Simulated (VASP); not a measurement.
Output of a VASP run:

OSZICAR:
```
...
DAV:  12    -0.216372834969E+02    0.44563E-04   -0.65368E-05   369   0.326E-02    0.959E-03
DAV:  13    -0.216372640722E+02    0.19425E-04   -0.77963E-05   300   0.237E-02    0.448E-03
DAV:  14    -0.216373187600E+02   -0.54688E-04   -0.59596E-06   208   0.811E-03    0.296E-03
DAV:  15    -0.216374556465E+02   -0.13689E-03   -0.18832E-05   205   0.115E-02    0.174E-03
DAV:  16    -0.216374979748E+02   -0.42328E-04   -0.26550E-06   197   0.553E-03    0.771E-04
DAV:  17    -0.216375082327E+02   -0.10258E-04   -0.86575E-07   194   0.282E-03    0.352E-04
DAV:  18    -0.216375095256E+02   -0.12929E-05   -0.31642E-07   176   0.197E-03
   1 F= -.21637510E+02 E0= -.21634179E+02  d E =-.216375E+02
       N       E                     dE             d eps       ncg     rms          rms(c)
DAV:   1    -0.216457362082E+02   -0.82280E-02   -0.16221E-02   261   0.605E-01    0.231E-02
DAV:   2    -0.216457812848E+02   -0.45077E-04   -0.72214E-04   300   0.123E-01    0.127E-02
DAV:   3    -0.216457881739E+02   -0.68892E-05   -0.60716E-05   299   0.362E-02    0.776E-03
DAV:   4    -0.216457888123E+02   -0.63837E-06   -0.77206E-06   185   0.124E-02
   2 F= -.21645789E+02 E0= -.21642752E+02  d E =-.827929E-02
       N       E                     dE             d eps       ncg     rms          rms(c)
DAV:   1    -0.216671462360E+02   -0.21358E-01   -0.14597E-01   259   0.181E+00    0.684E-02
DAV:   2    -0.216675695614E+02   -0.42333E-03   -0.63456E-03   300   0.365E-01    0.384E-02
DAV:   3    -0.216676293115E+02   -0.59750E-04   -0.54933E-04   366   0.107E-01    0.228E-02
DAV:   4    -0.216676342264E+02   -0.49149E-05   -0.69968E-05   277   0.305E-02
   3 F= -.21667634E+02 E0= -.21665576E+02  d E =-.301247E-01
       N       E                     dE             d eps       ncg     rms          rms(c)
DAV:   1    -0.216964044635E+02   -0.28775E-01   -0.58157E-01   259   0.360E+00    0.131E-01
DAV:   2    -0.216981949620E+02   -0.17905E-02   -0.25239E-02   284   0.720E-01    0.756E-02
DAV:   3    -0.216984430358E+02   -0.24807E-03   -0.21444E-03   383   0.209E-01    0.426E-02
DAV:   4    -0.216984861772E+02   -0.43141E-04   -0.25953E-04   285   0.578E-02    0.124E-02
DAV:   5    -0.216984730559E+02    0.13121E-04   -0.44894E-05   304   0.299E-02    0.413E-03
DAV:   6    -0.216984754980E+02   -0.24422E-05   -0.87754E-06   153   0.128E-02
   4 F= -.21698475E+02 E0= -.21697400E+02  d E =-.609660E-01
       N       E                     dE             d eps       ncg     rms          rms(c)
DAV:   1    -0.217126705754E+02   -0.14198E-01   -0.23116E+00   267   0.714E+00    0.256E-01
DAV:   2    -0.217193064825E+02   -0.66359E-02   -0.10719E-01   315   0.142E+00    0.137E-01
DAV:   3    -0.217204700174E+02   -0.11635E-02   -0.72407E-03   359   0.374E-01    0.754E-02
DAV:   4    -0.217208714527E+02   -0.40144E-03   -0.80231E-04   277   0.105E-01    0.282E-02
DAV:   5    -0.217209013563E+02   -0.29904E-04   -0.16381E-04   312   0.617E-02    0.641E-03
DAV:   6    -0.217209157461E+02   -0.14390E-04   -0.39271E-05   308   0.283E-02    0.407E-03
DAV:   7    -0.217209338041E+02   -0.18058E-04   -0.50235E-06   176   0.931E-03    0.140E-03
DAV:   8    -0.217209469560E+02   -0.13152E-04   -0.19802E-06   176   0.565E-03    0.136E-03
DAV:   9    -0.217209694311E+02   -0.22475E-04   -0.39175E-06   217   0.597E-03    0.740E-04
DAV:  10    -0.217209745560E+02   -0.51249E-05   -0.82543E-07   176   0.344E-03
   5 F= -.21720975E+02 E0= -.21717342E+02  d E =-.834650E-01
```

OUTCAR:
```
------------------------ aborting loop because EDIFF is reached ----------------------------------------
  FORCE on cell =-STRESS in cart. coord.  units (eV):
  Direction    XX          YY          ZZ          XY          YZ          ZX
  --------------------------------------------------------------------------------------
  Total       -6.5038668     -6.5038669      0.0174328      0.0000006      0.0000000      0.0000000
  in kB      -13.6322930    -13.6322932      0.0365396      0.0000012      0.0000000      0.0000000
  external PRESSURE =      -9.0760155 kB  Pullay stress =       0.0000000 kB
  volume of cell :      764.39
      direct lattice vectors                 reciprocal lattice vectors
     6.420593756  0.000000000  0.000000000     0.155748835 -0.089921617  0.000000000
     3.210296378  5.560397342  0.000000000     0.000000000  0.179843263  0.000000000
     0.000000000  0.000000000 21.410770233     0.000000000  0.000000000  0.046705466
 POSITION                                       TOTAL-FORCE (eV/Angst)
 -----------------------------------------------------------------------------------
      6.42059      1.85346      6.72220         0.000000     -0.000000      0.004100
      3.21029      1.85346      6.72220        -0.000000      0.000000      0.004100
      8.02574      4.63366      6.72220        -0.000000      0.000000      0.004100
      4.81544      4.63366      6.72220         0.000000      0.000000      0.004100
      0.00000      0.00000      9.37263        -0.000000     -0.000000     -0.013353
      3.21030      0.00000      9.37263         0.000000      0.000000     -0.013353
      1.60515      2.78020      9.37263        -0.000000     -0.000000     -0.013353
      4.81545      2.78020      9.37263        -0.000000      0.000000     -0.013353
      6.42059      1.85346     12.03814         0.000000      0.000000      0.013353
      3.21029      1.85346     12.03814         0.000000     -0.000000      0.013353
      8.02574      4.63366     12.03814         0.000000      0.000000      0.013353
      4.81544      4.63366     12.03814        -0.000000     -0.000000      0.013353
      0.00000      0.00000     14.68857         0.000000     -0.000000     -0.004100
      3.21030      0.00000     14.68857        -0.000000     -0.000000     -0.004100
      1.60515      2.78020     14.68857        -0.000000      0.000000     -0.004100
      4.81545      2.78020     14.68857         0.000000     -0.000000     -0.004100
 -----------------------------------------------------------------------------------
    total drift:                               -0.000220     -0.000127      0.000039
  FREE ENERGIE OF THE ION-ELECTRON SYSTEM (eV)
  ---------------------------------------------------
  free  energy   TOTEN  =       -21.7209745560 eV

  energy  without entropy=      -21.7100781934  energy(sigma->0) =      -21.71734244

 reached required accuracy - stopping structural energy minimisation
```
(Selected blocks of OUTCAR.)

**POSCAR**
```
Mg16
1
    6.4205937559     0.0000000000     0.0000000000
    3.2102963779     5.5603973417     0.0000000000
    0.0000000000     0.0000000000    21.4107702328
Mg
16
Direct
 -0.1666670000   0.3333330000   0.3208800000
  0.3333330000   0.3333330000   0.3208800000
 -0.1666670000   0.8333330000   0.3208800000
  0.3333330000   0.8333330000   0.3208800000
  0.0000000000   0.0000000000   0.4402930000
  0.5000000000   0.0000000000   0.4402930000
  0.0000000000   0.5000000000   0.4402930000
  0.5000000000   0.5000000000   0.4402930000
 -0.1666670000   0.3333330000   0.5597070000
  0.3333330000   0.3333330000   0.5597070000
 -0.1666670000   0.8333330000   0.5597070000
  0.3333330000   0.8333330000   0.5597070000
  0.0000000000   0.0000000000   0.6791200000
  0.5000000000   0.0000000000   0.6791200000
  0.0000000000   0.5000000000   0.6791200000
  0.5000000000   0.5000000000   0.6791200000
```

Q: Reconstruct the remaining input files.

A: This is not unique; one that fits is the input of the run itself, PBE GGA, plane waves, VASP's PBE PAW potentials (set 64).

**KPOINTS**
```
Automatic mesh
0
Gamma
5 5 1
0 0 0
```

**INCAR**
```
! general
SYSTEM = Mg16
PREC   = Normal
ENCUT  = 400
LREAL  = .FALSE.
LASPH  = .TRUE.

! electronic loop
EDIFF  = 1E-5
NELM   = 100
NELMIN = 4
ALGO   = Normal

! smearing
ISMEAR = 1
SIGMA  = 0.1

! functional
GGA    = PE

! ions
IBRION = 2
NSW    = 50
ISIF   = 2
EDIFFG = -0.03

! output
LWAVE  = .TRUE.
LCHARG = .FALSE.

! other
LDIPOL = .TRUE.
IDIPOL = 3
DIPOL  = 0.5 0.5 0.5
```

POTCAR, in this order: Mg (PBE.64 set). Program: vasp_std.

The cell is a thin slab with vacuum, built from Mg (hcp): (001) face.
